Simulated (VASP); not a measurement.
Data:

```yaml
crystal:
  lattice:
    - [1.82839, -3.16686, 0.00000]
    - [1.82839, 3.16686, 0.00000]
    - [0.00000, 0.00000, 5.64381]
  atoms:
    - { symbol: Y, position: [0.33333, 0.66667, 0.25000] }
    - { symbol: Y, position: [0.67061, 0.32939, 0.75000] }
```

These are PBE GGA, VASP's PBE PAW potentials (set 64) (plane waves; VASP) values and carry that method's errors. Numerical set-up: 480 eV cut-off, 10×10×6 Γ-centred mesh, first-order Methfessel-Paxton smearing of 0.10 eV, potentials Y_sv.

Problem. What does the run give for the energy per atom (σ→0), band gap (on the k-mesh) with the smallest direct gap where there is one?

Solution. 
The band gap (on the k-mesh) is none (metal, semimetal or under 0.01 eV) and the energy per atom (σ→0) is -6.436 eV/atom.

The absolute energy has meaning only against runs of the same code, potentials and settings.

The compound is Y in the hcp structure. This cell was strained or had an atom moved on purpose.
